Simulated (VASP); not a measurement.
Output of a VASP run:

**OSZICAR**
```
       N       E                     dE             d eps       ncg     rms          rms(c)
DAV:   1     0.252325452729E+04    0.25233E+04   -0.11236E+05  5096   0.174E+03
DAV:   2    -0.114178829417E+02   -0.25347E+04   -0.24668E+04  6096   0.678E+02
DAV:   3    -0.258475057385E+03   -0.24706E+03   -0.24398E+03  7512   0.184E+02
DAV:   4    -0.273512691193E+03   -0.15038E+02   -0.14948E+02  8504   0.406E+01
DAV:   5    -0.274402695000E+03   -0.89000E+00   -0.88699E+00  8064   0.927E+00    0.437E+01
DAV:   6    -0.234759597358E+03    0.39643E+02   -0.24254E+02  6784   0.521E+01    0.176E+01
DAV:   7    -0.234140246034E+03    0.61935E+00   -0.21083E+01  7832   0.164E+01    0.859E+00
DAV:   8    -0.234113883260E+03    0.26363E-01   -0.18478E+00  8168   0.466E+00    0.321E+00
DAV:   9    -0.234128779773E+03   -0.14897E-01   -0.23189E-01  6440   0.215E+00    0.578E-01
DAV:  10    -0.234128249966E+03    0.52981E-03   -0.30477E-02  7960   0.820E-01    0.262E-01
DAV:  11    -0.234129201732E+03   -0.95177E-03   -0.63662E-03  7528   0.294E-01    0.109E-01
DAV:  12    -0.234129131315E+03    0.70417E-04   -0.14975E-03  7600   0.157E-01    0.638E-02
DAV:  13    -0.234129183353E+03   -0.52038E-04   -0.35014E-04  6176   0.703E-02    0.214E-02
DAV:  14    -0.234129181067E+03    0.22866E-05   -0.51302E-05  8016   0.337E-02    0.132E-02
DAV:  15    -0.234129178983E+03    0.20835E-05   -0.12169E-05  7616   0.117E-02    0.545E-03
DAV:  16    -0.234129178958E+03    0.25459E-07   -0.23193E-06  6744   0.585E-03    0.277E-03
DAV:  17    -0.234129178782E+03    0.17562E-06   -0.11968E-06  5984   0.375E-03    0.587E-04
DAV:  18    -0.234129178812E+03   -0.29824E-07   -0.67122E-08  3528   0.144E-03
   1 F= -.23412918E+03 E0= -.23412918E+03  d E =0.000000E+00
```

### OUTCAR
```
------------------------ aborting loop because EDIFF is reached ----------------------------------------
  FORCE on cell =-STRESS in cart. coord.  units (eV):
  Direction    XX          YY          ZZ          XY          YZ          ZX
  --------------------------------------------------------------------------------------
  Total       -0.0378509     -0.0378509     -0.1038865     -0.0000003      0.0000000      0.0000000
  in kB       -0.2196412     -0.2196412     -0.6028331     -0.0000017      0.0000000      0.0000000
  external PRESSURE =      -0.3473718 kB  Pullay stress =       0.0000000 kB
  volume of cell :      276.10
      direct lattice vectors                 reciprocal lattice vectors
    -4.800687941  4.800687955  2.995061345     0.000000000  0.104151739  0.166941489
     4.800687941 -4.800687955  2.995061345     0.104151739 -0.000000000  0.166941489
     4.800687955  4.800687941 -2.995061345     0.104151740  0.104151739  0.000000000
  FREE ENERGIE OF THE ION-ELECTRON SYSTEM (eV)
  ---------------------------------------------------
  free  energy   TOTEN  =      -234.1291788121 eV

  energy  without entropy=     -234.1291788121  energy(sigma->0) =     -234.12917881

 total charge

# of ion       s       p       d       tot
------------------------------------------
    1        2.181   6.099   2.240  10.520
    2        2.181   6.099   2.240  10.520
    3        2.181   6.099   2.240  10.520
    4        2.181   6.099   2.240  10.520
    5        2.181   6.099   2.240  10.520
    6        2.181   6.099   2.240  10.520
    7        2.181   6.099   2.240  10.520
    8        2.181   6.099   2.240  10.520
    9        1.565   3.492   0.000   5.057
   10        1.565   3.492   0.000   5.057
   11        1.565   3.492   0.000   5.057
   12        1.565   3.492   0.000   5.057
   13        1.565   3.492   0.000   5.057
   14        1.565   3.492   0.000   5.057
   15        1.565   3.492   0.000   5.057
   16        1.565   3.492   0.000   5.057
   17        1.563   3.492   0.000   5.054
   18        1.563   3.492   0.000   5.054
   19        1.563   3.492   0.000   5.054
   20        1.563   3.492   0.000   5.054
   21        1.563   3.492   0.000   5.054
   22        1.563   3.492   0.000   5.054
   23        1.563   3.492   0.000   5.054
   24        1.563   3.492   0.000   5.054
--------------------------------------------------
tot         42.469 104.659  17.920 165.048

 Electric field gradients after diagonalization (V/A^2)
 (convention: |V_zz| > |V_xx| > |V_yy|)
----------------------------------------------------------------------
 ion       V_xx      V_yy      V_zz     asymmetry (V_yy - V_xx)/ V_zz
----------------------------------------------------------------------
   1      34.951     1.537   -36.488       0.916
   2      34.951     1.537   -36.488       0.916
   3      34.951     1.537   -36.488       0.916
   4      34.951     1.537   -36.488       0.916
   5      34.951     1.537   -36.488       0.916
   6      34.951     1.537   -36.488       0.916
   7      34.951     1.537   -36.488       0.916
   8      34.951     1.537   -36.488       0.916
   9     -13.161    -0.555    13.716       0.919
  10     -13.157    -0.559    13.716       0.918
  11     -13.161    -0.555    13.716       0.919
  12     -13.157    -0.556    13.713       0.919
  13     -13.161    -0.555    13.716       0.919
  14     -13.157    -0.559    13.716       0.918
  15     -13.161    -0.555    13.716       0.919
  16     -13.157    -0.556    13.713       0.919
...
```
(Selected blocks of OUTCAR.)

File POSCAR:
```
NbO2
1
   -4.8006879412     4.8006879555     2.9950613452
    4.8006879412    -4.8006879555     2.9950613452
    4.8006879555     4.8006879412    -2.9950613452
Nb O
8 16
Direct
  0.6446403614   0.8873631045   0.7326592451
  0.6373631045   0.4047038595   0.7427227432
  0.1547038595   0.9119811164   0.2673407549
  0.6619811164   0.8946403614   0.2572772568
  0.1053596386   0.3626368955   0.7673407549
  0.1126368955   0.8452961405   0.7572772568
  0.5952961405   0.3380188836   0.2326592451
  0.0880188836   0.3553596386   0.2427227432
  0.7395192055   0.2130583992   0.7423194595
  0.9630583992   0.7207389397   0.9735391938
  0.4707389397   0.9971997459   0.2576805405
  0.7471997459   0.9895192055   0.0264608062
  0.0104807945   0.0369416008   0.7576805405
  0.7869416008   0.5292610603   0.5264608062
  0.2792610603   0.2528002541   0.2423194595
  0.0028002541   0.2604807945   0.4735391938
  0.4612517018   0.5106723359   0.7449744827
  0.2606723359   0.0156978533   0.5494206341
  0.7656978533   0.7162772192   0.2550255173
  0.4662772192   0.7112517018   0.4505793659
  0.2887482982   0.7393276641   0.7550255173
  0.4893276641   0.2343021467   0.9505793659
  0.9843021467   0.5337227808   0.2449744827
  0.2837227808   0.5387482982   0.0494206341
```

Q: Reconstruct the remaining input files.

A: This is not unique; one that fits is the input of the run itself, PBEsol GGA, plane waves, VASP's PBE PAW potentials (set 64).

File KPOINTS:
```
kpoints
0
G
5 5 5
0 0 0
```

INCAR:
```
! general
SYSTEM =NbO2
PREC   =Accurate
ENCUT  =520   ! plane-wave cut-off (eV)
LREAL  =Auto
LASPH  =.TRUE.

! electronic loop
EDIFF  =1E-7
NELM   =100   ! most electronic steps
ALGO   =Normal   ! blocked Davidson
LMAXMIX=4

! smearing
ISMEAR =-5   ! tetrahedra, Bloechl

! functional
GGA    =PS   ! PBEsol

! ions
ISIF   =2

! output
LWAVE  =.FALSE.
LCHARG =.TRUE.
LORBIT =11   ! lm-projected
NEDOS  =601

! other
LEFG   =.TRUE.
```

POTCAR, in this order: Nb_sv O (PBE.64 set). Program: vasp_std.

The structure comes from a computed database's NbO2 entry (I4_1/a); how it stands against other phases isn't given here. It was relaxed first.
